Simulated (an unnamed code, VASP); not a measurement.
# SiTe2: VASP beside the unnamed code

One calculation is typed for both programs; each brings its own data sets. How far apart do they land? Of the first pair: The structure shown is the start of the unnamed-code relaxation below; VASP solves that cell, so the two are compared at the walk's first step.

Calculated with the unnamed code; plane waves, with VASP 6.6.1 beside it; PBE.

**1. The structure**

The cell holds 3 atoms: 1 Si and 2 Te. Cell: a = 3.685 Å, b = 3.685 Å, c = 31.000 Å, α = 90.0°, β = 90.0°, γ = 120.0°. Vacuum lies along c.

**2. The unnamed code: relaxation, PBE**

The unnamed code runs on its PAW soft_1 files.

The two programs are compared at the cell with which this relaxation starts, whose forces are those of its first step.

Input file input.yaml:

```yaml
crystal:
  lattice:
    - [3.6853824772, 0.0, 0.0]
    - [-1.8426912386, 3.1916348479, 0.0]
    - [0.0, 0.0, 31.0]
  atoms:
    - { symbol: Si, position: [0.3333333333, 0.6666666667, 0.3225806452] }
    - { symbol: Te, position: [0.6666666667, 0.3333333333, 0.3832849612] }
    - { symbol: Te, position: [0.6666666667, 0.3333333333, 0.2618763292] }
  periodic: [true, true, false]
kpoints:
  mp_grid: { grid: [15, 15, 1] }
hamiltonian:
  xc: pbe
  pseudopotentials: { kind: paw, paw: { folder: soft_1 } }
scf:
  occupations: { method: methfessel_paxton, width: 0.2 }
output:
  forces: true
  stress: true
  eigenvalues: true
relax:
  adjacent_minimum: "off"
  f_tol: 0.001
  max_steps: 60
```

The run is started by

```console
$ dft run input.yaml --threads 4 --pin off --max-ram 16384MiB --backend cpu --events-out ev --progress --plain --runs-dir out
```

Numbers of over 12 decimals in the logs are rounded to 6 here.

What it wrote:

```text
Warning: output.stress: scf.convergence.dr2_threshold = 1e-9 eV (the default of a walk held to its f_tol) is looser than the 3e-10 eV advised for a printed stress (1e-10 eV for each atom of the cell: 3). What an SCF threshold leaves in a stress goes as its square root, and in the free energy as the threshold itself, and one threshold admits the most on a small cell: [figures from the program's tests cut] Every solve  [...]
Engine: dft, aarch64-unknown-linux-gnu
Pseudopotentials: kind: paw
Pseudopotential: Si, paw, valence charge 4, recommended cutoff 420 eV (normal), soft_1/Si.paw
Pseudopotential: Te, paw, valence charge 16, recommended cutoff 420 eV (normal), soft_1/Te.paw
Functional definition: PBE
  parameter kappa = 0.804
  parameter beta = 0.066725
  exchange = pbe_x(kappa = kappa, mu = beta*pi^2/3)
  correlation = pbe_c(beta = beta)
Crystal: 3 atoms, lattice volume = 364.634 Å³
Basis set: ecut = 420 eV, 7123 PW (Γ), exchange–correlation on 50×50×432 points (8 copies of the dense FFT grid, shifted against one another)
Bands: 22, of which v1, the nominal top of the filled ones, is band 18 counted from 1 (17 counted from 0)
Symmetry: 12 space group operations
Space group: P-6m2 (ITA 187), of the structure as read, at distance tolerance 7.1e-5 Å
k-points: 27 of 225 (time reversal used)
Non-local potential: Si, projectors of the file, l = 0: 2, l = 1: 2, l = 2: 1
Non-local potential: Te, projectors of the file, l = 0: 2, l = 1: 2, l = 2: 2, l = 3: 1
PAW form: soft (Blöchl's): semilocal exchange-correlation on the pseudo side does not see the compensation charge
PAW one-centre angular grid: Si, 110 points (default); XC on 64 Gauss nodes
PAW one-centre angular grid: Te, 590 points (default); XC on 64 Gauss nodes
Initial density: superposition of atomic densities (neutral atoms: chi_scale 0, normalization atom)
Initial wavefunctions: pseudopotential atomic-orbital guess
Functional: x = pbe(κ = 0.804, μ = 0.219515), c = pbe(β = 0.066725)
iter 1 solved again at ethr=1.19e-3 eV; its pass at ethr=3.10e-3 eV (dr2=4.28e-1 eV) is discarded
SCF iter   1: F=—  HF=-14595.057135 eV  |F-HF|=—  |Δ(HF+E_count)|=         —  Δρ=8.15e-3  dr2=4.43e-1  ethr=1.19e-3  ⟨swp⟩=1.6  Hψ=5449  notcnv=0
preconditioner: auto → LDOS  [metal: Δε(μ)=0.018 eV  Ē_g=7.740 eV  σ=0.200 eV  W_gap=0.07  n_scr=18 (ndim 8)  ℏωp=7.8 eV  f_vac=0.733  D(μ)=2.46/eV (n_scr^D=10)  β→1.0]
SCF iter   2: F=—  HF=-14594.986969 eV  |F-HF|=—  |Δ(HF+E_count)|=   7.02e-2  S|Δr|=    0.00e0  Δρ=2.18e-3  dr2=2.61e-2  ethr=1.19e-3  ⟨swp⟩=3.1  Hψ=1115  notcnv=0
SCF iter   3: F=—  HF=-14594.989992 eV  |F-HF|=—  |Δ(HF+E_count)|=   3.02e-3  S|Δr|=    0.00e0  Δρ=1.10e-3  dr2=1.02e-2  ethr=7.26e-5  ⟨swp⟩=3.7  Hψ=1622  notcnv=0
SCF iter   4: F=—  HF=-14594.988046 eV  |F-HF|=—  |Δ(HF+E_count)|=   1.95e-3  S|Δr|=    0.00e0  Δρ=3.47e-4  dr2=1.36e-3  ethr=2.83e-5  ⟨swp⟩=3.0  Hψ=1104  notcnv=0  defer=2
SCF iter   5: F=—  HF=-14594.987792 eV  |F-HF|=—  |Δ(HF+E_count)|=   2.55e-4  S|Δr|=    0.00e0  Δρ=7.86e-5  dr2=9.05e-5  ethr=3.78e-6  ⟨swp⟩=3.3  Hψ=1248  notcnv=0  defer=2
SCF iter   6: F=—  HF=-14594.987828 eV  |F-HF|=—  |Δ(HF+E_count)|=   3.64e-5  S|Δr|=    0.00e0  Δρ=1.56e-5  dr2=3.12e-6  ethr=2.51e-7  ⟨swp⟩=3.8  Hψ=1283  notcnv=0  defer=2
SCF iter   7: F=-14594.987828 eV  HF=-14594.987828 eV  |F-HF|=9.93e-8  |Δ(HF+E_count)|=   1.17e-7  S|Δr|=    0.00e0  Δρ=3.60e-6  dr2=5.41e-8  ethr=2.78e-10  ⟨swp⟩=13.1  Hψ=4820  notcnv=0
SCF 1 converged in 7 iterations: F = -14594.987828 eV  dr2 = 5.41e-8
  greatest PAW one-centre occupation: 0.998 electrons in one spin orbital (limit 2), on the Te atom at site 1 (counted from 0), in its partial waves of l = 2
relax step   1: F+E_penalty+E_count = -14594.98782830 eV  Δ(F+E_penalty+E_count) = +0.000e0 eV  max|allowed force component| = 7.157e-2 eV/Å  Δτ_max = 0.0000 Å  (7 SCF iters, dr2 threshold 1.00e-7 eV, accepted)
[...]
relax step   2: F+E_penalty+E_count = -14594.98847165 eV  Δ(F+E_penalty+E_count) = -6.433e-4 eV  max|allowed force component| = 3.620e-2 eV/Å  Δτ_max = 0.0196 Å  (5 SCF iters, dr2 threshold 3.20e-7 eV, accepted)
[...]
relax step   3: F+E_penalty+E_count = -14594.98872419 eV  Δ(F+E_penalty+E_count) = -2.525e-4 eV  max|allowed force component| = 1.794e-3 eV/Å  Δτ_max = 0.0066 Å  (5 SCF iters, dr2 threshold 8.19e-8 eV, accepted)
[...]
relax step   4: F+E_penalty+E_count = -14594.98872420 eV  Δ(F+E_penalty+E_count) = -1.306e-8 eV  max|allowed force component| = 1.773e-3 eV/Å  Δτ_max = 0.0000 Å  (4 SCF iters, accepted)
[...]
relax step   5: F+E_penalty+E_count = -14594.98872446 eV  Δ(F+E_penalty+E_count) = -2.534e-7 eV  max|allowed force component| = 1.333e-3 eV/Å  Δτ_max = 0.0006 Å  (5 SCF iters, accepted)
[...]
relax step   6: F+E_penalty+E_count = -14594.98872479 eV  Δ(F+E_penalty+E_count) = -3.292e-7 eV  max|allowed force component| = 3.509e-6 eV/Å  Δτ_max = 0.0002 Å  (4 SCF iters, accepted)
SCF converged after 4 iterations
Stability not checked: this state was not tested for a lower state beside it, because cold or Methfessel-Paxton smearing, or corrected tetrahedra, fill the levels in a way that the test cannot read (fill_not_monotonic; see scf.lower_state_search)
Free energy (F): -14594.988725 eV
Harris-Foulkes:  -14594.988725 eV  (|F-HF|=6.64e-10)
Internal energy: -14594.988138 eV  (E = F + TS)
E sigma→0 (E₀):  -14594.988578 eV
Entropy (-TS):   -0.000586 eV (-0.195 meV/atom)
Fermi energy:    -5.100160 eV
--- Per-component energies (eV) ---
  E_band       = -994.249607
  E_kinetic    = 381.320339
  E_local      = -59564.951567  (includes V_loc(G=0)·N_el)
  E_nonlocal   = 152.147229
  E_hartree    = 29537.917509
  E_xc         = -300.012625
  E_vxc        = -249.607689  (∫ρ·V_xc dr)
  E_paw        = -9851.028887  (= ΣΔE_a)
  E_vpaw       = -788.993216  (= ΣTr[D̂ρ^β])
  E_aug_tail   = 0.000219  (compensation charges beyond the density's cutoff)
  E_ewald      = 25049.619645
  E_smearing   = -0.000586  (= −TS)
  E_closure    = -0.000000  (closes the sum)
  Σ components = -14594.988725   (vs F -14594.988725, Δ=0.00e0)
--- Forces (eV/Å), atoms counted from 1 ---
  atom   1  Si    -0.00000000    -0.00000000     0.00000000
  atom   2  Te     0.00000000     0.00000000    -0.00000351
  atom   3  Te    -0.00000000     0.00000000     0.00000351
  max |Σ_I F_I| component: 1.27e-16 eV/Å
--- 2D stress c σ (N/m, compression-positive) ---
       -1.981014       0.000000       0.000000
       -0.000000      -1.981014      -0.000000
        0.000000       0.000000       0.000000
  P = ½ c Tr σ = -1.9810 N/m
--- Band table (eV; the first three rows and the last of 27) ---
  k-point 0: bands = [... 14 lower, -4.8929, -4.8929, -3.9305, -3.6752, -3.6752, -1.8169, -1.8169, -1.0477]
  k-point 1: bands = [... 14 lower, -5.5844, -5.0371, -4.1456, -3.7690, -3.5615, -1.9546, -1.6748, -0.8605]
  k-point 2: bands = [... 14 lower, -6.6908, -5.3800, -5.1274, -4.0138, -3.4230, -2.1691, -1.3697, -0.6051]
  k-point 26: bands = [... 14 lower, -9.1887, -8.2825, -7.9536, -5.2794, -5.2706, -3.7206, -1.2305, 0.2124]
--- Relaxed structure (6 steps of the walk, 6 accepted, 0 SCFs on fresh bases) ---
  F+E_penalty+E_count = -14594.98872479 eV   max|allowed force component| = 3.509e-6 eV/Å
  cell:  # Å, volume = 364.6342 Å³
    - [3.685382, 0.0, 0.0]
    - [-1.842691, 3.191635, 0.0]
    - [0.0, 0.0, 31.0]
  atoms:
    - { symbol: Si, position: [0.333333, 0.666667, 0.3225806452] }
    - { symbol: Te, position: [0.666667, 0.333333, 0.382876] }
    - { symbol: Te, position: [0.666667, 0.333333, 0.262286] }
```

Wall time 26 s (4 threads of Arm Neoverse V2, shared host); peak memory 0.7 GiB.

**3. VASP: single point, PBE, start cell, pair 1**

The same cell, functional, mesh and smearing now go to VASP, with its own data sets.

Lines of VASP's logs that name or quote its potential files are left out.

Input file INCAR:

```
SYSTEM = SiTe2
PREC = Accurate
ENCUT = 400
EDIFF = 1E-06
NELM = 120
ISMEAR = 1
SIGMA = 0.2
LREAL = .FALSE.
ALGO = Normal
GGA = PE
NBANDS = 14
LORBIT = 11
LWAVE = .FALSE.
LCHARG = .FALSE.
ISIF = 2
LDIPOL = .TRUE.
IDIPOL = 3
DIPOL = 0.5 0.5 0.323
LVHAR = .TRUE.
LASPH = .TRUE.
GGA_COMPAT = .FALSE.
NELMDL = -8
KPAR = 2
```

Input file POSCAR:

```
SiTe2
1.0
    3.6853824772      0.0000000000      0.0000000000
   -1.8426912386      3.1916348479      0.0000000000
    0.0000000000      0.0000000000     31.0000000000
Si Te
1 2
Direct
    0.3333334014      0.6666668029      0.3225806452
    0.6666667347      0.3333334696      0.3832849678
    0.6666667347      0.3333334696      0.2618763226
```

Input file KPOINTS:

```
Automatic mesh
0
Gamma
15 15 1
0 0 0
```

PAW data sets: Si and Te (PBE family, release 64).

The run is started by

```console
$ mpirun -np 2 vasp_std
```

What it wrote:

```text
[banner, memory and clock lines left out]
running    2 mpi-ranks, on    1 nodes
 distrk:  each k-point on    1 cores,    2 groups
 distr:  one band on    1 cores,    1 groups

 POSCAR found type information on POSCAR SiTe
 POSCAR found :  2 types and       3 ions
 LDA part: xc-table for (Slater+PW92), standard interpolation
 POSCAR, INCAR and KPOINTS ok, starting setup
 FFT: planning ... GRIDC
 FFT: planning ... GRID_SOFT
 FFT: planning ... GRID
 WAVECAR not read
 entering main loop
       N       E                     dE             d eps       ncg     rms          rms(c)
DAV:   1     0.926330585521E+02    0.92633E+02   -0.38402E+03   756   0.615E+02
DAV:   2    -0.169842516248E+01   -0.94331E+02   -0.86525E+02  1234   0.117E+02
DAV:   3    -0.105695404542E+02   -0.88711E+01   -0.87439E+01   998   0.442E+01
DAV:   4    -0.108349345464E+02   -0.26539E+00   -0.26473E+00  1050   0.947E+00
DAV:   5    -0.108423091230E+02   -0.73746E-02   -0.73733E-02  1224   0.166E+00
DAV:   6    -0.108423980975E+02   -0.88975E-04   -0.88974E-04  1102   0.146E-01
DAV:   7    -0.108424022923E+02   -0.41948E-05   -0.41945E-05  1258   0.299E-02
DAV:   8    -0.108424023579E+02   -0.65579E-07   -0.65691E-07   868   0.304E-03    0.773E+00
DAV:   9    -0.107854703848E+02    0.56932E-01   -0.63013E-02   936   0.181E+00    0.431E+00
DAV:  10    -0.107747372477E+02    0.10733E-01   -0.44138E-02  1008   0.122E+00    0.501E-01
DAV:  11    -0.107747610686E+02   -0.23821E-04   -0.39197E-03  1004   0.382E-01    0.300E-01
DAV:  12    -0.107746440143E+02    0.11705E-03   -0.36859E-04  1162   0.117E-01    0.145E-01
DAV:  13    -0.107745236198E+02    0.12039E-03   -0.22080E-04  1026   0.807E-02    0.392E-02
DAV:  14    -0.107745411480E+02   -0.17528E-04   -0.21726E-05   936   0.262E-02    0.185E-02
DAV:  15    -0.107745713282E+02   -0.30180E-04   -0.10561E-05   900   0.149E-02    0.184E-02
DAV:  16    -0.107746536977E+02   -0.82369E-04   -0.18007E-05   828   0.168E-02    0.564E-03
DAV:  17    -0.107747211368E+02   -0.67439E-04   -0.97983E-06   918   0.111E-02    0.553E-03
DAV:  18    -0.107747488402E+02   -0.27703E-04   -0.17561E-06   936   0.476E-03    0.127E-03
DAV:  19    -0.107747699678E+02   -0.21128E-04   -0.38383E-07   738   0.214E-03    0.633E-04
DAV:  20    -0.107747767396E+02   -0.67718E-05   -0.21198E-07   760   0.125E-03    0.446E-04
DAV:  21    -0.107747816879E+02   -0.49483E-05   -0.12544E-07   722   0.958E-04    0.165E-04
DAV:  22    -0.107747824020E+02   -0.71410E-06   -0.12527E-08   780   0.352E-04
   1 F= -.10774782E+02 E0= -.10775352E+02  d E =0.171000E-02
```

Parts of OUTCAR (step 3):

```text
ion  position               nearest neighbor table
   1  0.333  0.667  0.323-   3 2.84   2 2.84   3 2.84   2 2.84   3 2.84   2 2.84
   2  0.667  0.333  0.383-   1 2.84   1 2.84   1 2.84
   3  0.667  0.333  0.262-   1 2.84   1 2.84   1 2.84

  LATTYP: Found a hexagonal cell.
 ALAT       =     3.6853824772
 C/A-ratio  =     8.4116099731

 Subroutine GETGRP returns: Found 12 space group operations
 (whereof  6 operations were pure point group operations)

The static configuration has the point symmetry C_3v.
 The point group associated with its full space group is D_3h.

 Found     27 irreducible k-points:

   k-points           NKPTS =     27   k-points in BZ     NKDIM =     27   number of bands    NBANDS=     14

   dimension x,y,z NGX =    24 NGY =   24 NGZ =  210
   dimension x,y,z NGXF=    48 NGYF=   48 NGZF=  420

   ENCUT  =  400.0 eV  29.40 Ry    5.42 a.u.   6.01  6.01 50.55*2*pi/ulx,y,z

   NELECT =      16.0000    total number of electrons

 k-points in reciprocal lattice and weights: Automatic mesh
   0.00000000  0.00000000  0.00000000       0.004
   0.06666667 -0.00000000  0.00000000       0.027
   0.13333333 -0.00000000  0.00000000       0.027
   0.20000000 -0.00000000  0.00000000       0.027
   0.26666667 -0.00000000  0.00000000       0.027
   0.33333333  0.00000000  0.00000000       0.027
   0.40000000 -0.00000000  0.00000000       0.027
   0.46666667 -0.00000000  0.00000000       0.027
   0.06666667  0.06666667  0.00000000       0.027
[...]
0.33333333  0.26666667  0.00000000       0.053
   0.33333333  0.33333333  0.00000000       0.009

 dipolmoment           0.000000      0.000000      0.000005 electrons x Angstroem

 average (electrostatic) potential at core
       1 -92.4161       2 -96.8669       3 -96.8669

 E-fermi :  -2.5466

 k-point     1 :       0.0000    0.0000    0.0000
  band No.  band energies     occupation
      1     -15.3707      2.00000
      2     -14.1922      2.00000
      3      -9.1881      2.00000
      4      -5.0617      2.00000
      5      -2.2917     -0.07021
      6      -2.2917     -0.07021
      7      -1.4016     -0.00000
      8      -1.1066     -0.00000
      9      -1.1066     -0.00000
    ...

 k-point     2 :       0.0667   -0.0000    0.0000
  band No.  band energies     occupation
      1     -15.3161      2.00000
      2     -14.1433      2.00000
      3      -9.1531      2.00000
      4      -5.0182      2.00000
      5      -2.9883      2.00770
      6      -2.4357      0.20272
      7      -1.5777     -0.00000
      8      -1.2003     -0.00000
      9      -1.0315     -0.00000
     10       0.6138     -0.00000
    ...

 k-point     3 :       0.1333   -0.0000    0.0000
  band No.  band energies     occupation
    ...
      3      -9.0589      2.00000
      4      -4.9009      2.00000
      5      -4.0920      2.00000
      6      -2.7780      2.06937
      7      -2.5609      1.12054
      8      -1.4447     -0.00000
      9      -0.8892     -0.00000
     10       0.3789     -0.00000
     11       1.1913     -0.00000
     12       1.9378      0.00000
    ...

  Total       -1.5744958     -1.5744958     -0.2565237      0.0000000      0.0000000      0.0000000
  in kB       -6.9182243     -6.9182243     -1.1271474      0.0000000      0.0000000      0.0000000
  external PRESSURE =      -4.9878653 kB  Pullay stress =       0.0000000 kB

  energy-cutoff  :      400.00
  volume of cell :      364.63
      direct lattice vectors                 reciprocal lattice vectors
     3.685382477  0.000000000  0.000000000     0.271342257  0.156659525  0.000000000
    -1.842691239  3.191634848  0.000000000     0.000000000  0.313319050  0.000000000
     0.000000000  0.000000000 31.000000000     0.000000000  0.000000000  0.032258065

 POSITION                                       TOTAL-FORCE (eV/Angst)
 -----------------------------------------------------------------------------------
     -0.00000      2.12776     10.00000        -0.000000     -0.000000      0.000000
      1.84269      1.06388     11.88183        -0.000000      0.000000     -0.065456
      1.84269      1.06388      8.11817         0.000000      0.000000      0.065456
 -----------------------------------------------------------------------------------
    total drift:                                0.000000     -0.000279      0.000043

  FREE ENERGIE OF THE ION-ELECTRON SYSTEM (eV)
  ---------------------------------------------------
  free  energy   TOTEN  =       -10.7747824020 eV

  energy  without entropy=      -10.7764924058  energy(sigma->0) =      -10.77535240

 vacuum level on the upper side and lower side of the slab         2.554         2.554

 total charge
# of ion       s       p       d       tot
------------------------------------------
    1        0.856   0.638   0.000   1.493
    2        1.408   1.851   0.038   3.297
    3        1.408   1.851   0.038   3.297
--------------------------------------------------
tot          3.671   4.339   0.077   8.087

[... 3 further parts left out ...]
```

The run ends at a pressure of -0.50 GPa, with forces up to 0.065 eV/Å.

**4. Comparison**

Known differences besides the potentials themselves: the unnamed code cuts the interaction across the vacuum, VASP repeats the sheet with a dipole correction (LDIPOL); the data sets hold 36 valence electrons in the unnamed code (on its PAW soft_1 files) and 16 in VASP; the cutoff is 420 eV in the unnamed code and 400 eV in VASP. Total energies have different zeros and are not compared.

Forces (eV/Å; atoms numbered as in POSCAR):

```csv
atom,"unnamed code x, y, z","VASP x, y, z"
Si1,"0.000, 0.000, 0.000","0.000, 0.000, 0.000"
Te2,"0.000, 0.000, -0.072","0.000, 0.000, -0.065"
Te3,"0.000, 0.000, 0.072","0.000, 0.000, 0.065"
```

The forces differ by 2.9 meV/Å r.m.s., which is 9.3 % of the r.m.s. force of 0.031 eV/Å (both taken over all components). Where the cell holds vacuum, a pressure given here is an average over it and none of the material.

**5. The unnamed code: relaxation, PBE**

This run makes the geometry at which the two programs are then compared.

The structure compared here is the end of the unnamed-code relaxation.

This is the run of step 2 again, met here at its other cell.

**6. VASP: single point, PBE, relaxed atoms in a fixed cell, pair 2**

The same cell, functional, mesh and smearing now go to VASP, with its own data sets.

INCAR is that of step 3.

Input file POSCAR:

```
SiTe2
1.0
    3.6853824772      0.0000000000      0.0000000000
   -1.8426912386      3.1916348479      0.0000000000
    0.0000000000      0.0000000000     31.0000000000
Si Te
1 2
Direct
    0.3333333333      0.6666666667      0.3225806452
    0.6666666666      0.3333333334      0.3828757702
    0.6666666666      0.3333333334      0.2622855202
```

KPOINTS is that of step 3.

The run is started by

```console
$ mpirun -np 2 vasp_std
```

What it wrote:

```text
[... set-up lines as in an earlier step ...]
 entering main loop
       N       E                     dE             d eps       ncg     rms          rms(c)
DAV:   1     0.928513656923E+02    0.92851E+02   -0.38417E+03   756   0.615E+02
DAV:   2    -0.168246482151E+01   -0.94534E+02   -0.86745E+02  1234   0.117E+02
DAV:   3    -0.105700887622E+02   -0.88876E+01   -0.87561E+01   998   0.442E+01
DAV:   4    -0.108367626545E+02   -0.26667E+00   -0.26596E+00  1050   0.949E+00
[...]
DAV:  20    -0.107755334300E+02   -0.84740E-05   -0.26859E-07   748   0.137E-03    0.402E-04
DAV:  21    -0.107755381241E+02   -0.46941E-05   -0.11843E-07   736   0.905E-04    0.164E-04
DAV:  22    -0.107755388401E+02   -0.71605E-06   -0.11228E-08   774   0.338E-04
   1 F= -.10775539E+02 E0= -.10775294E+02  d E =-.733151E-03
```

From OUTCAR (step 6):

```text
  Total       -1.4636156     -1.4636156      0.0121126      0.0000000     -0.0000000      0.0000000
  in kB       -6.4310242     -6.4310242      0.0532220      0.0000000     -0.0000000      0.0000000
  external PRESSURE =      -4.2696088 kB  Pullay stress =       0.0000000 kB

 POSITION                                       TOTAL-FORCE (eV/Angst)
 -----------------------------------------------------------------------------------
     -0.00000      2.12776     10.00000        -0.000000      0.000000     -0.000000
      1.84269      1.06388     11.86915        -0.000000     -0.000000      0.005955
      1.84269      1.06388      8.13085         0.000000     -0.000000     -0.005955
 -----------------------------------------------------------------------------------
    total drift:                                0.000000     -0.000000      0.000038

  FREE ENERGIE OF THE ION-ELECTRON SYSTEM (eV)
  ---------------------------------------------------
  free  energy   TOTEN  =       -10.7755388401 eV

  energy  without entropy=      -10.7748056887  energy(sigma->0) =      -10.77529446

[... 2 parts as in an earlier step ...]

[... 1 further part left out ...]
[key lines of the parts left out:]
E-fermi :  -2.5481
```

The run ends at a pressure of -0.43 GPa, with forces up to 0.0060 eV/Å.

**7. Side by side**

What differs besides the data sets and the points named for the pairs above, as far as they apply: the data sets hold 36 valence electrons in the unnamed code (on its PAW soft_1 files) and 16 in VASP. Total energies have different zeros and are not compared.

The largest component of a force difference here is 6 meV/Å. Where the cell holds vacuum, a pressure given here is an average over it and none of the material.

(Continued in part 2 of 2.)

[Lines on the potential files, build, host, timing and source positions are cut from VASP's logs without a mark.]

[Logs are printed without paths, hosts, clocks, repeated set-up lines and the standing remarks that a program may print on its own settings, such as how far it seeks lower states.]

[Hosts, paths, dates, database ids (printed as entryN), source tags and the programs' standing remarks are cut or masked in the printed files.]

[VASP runs that did not converge can be left out without a line of their own.]
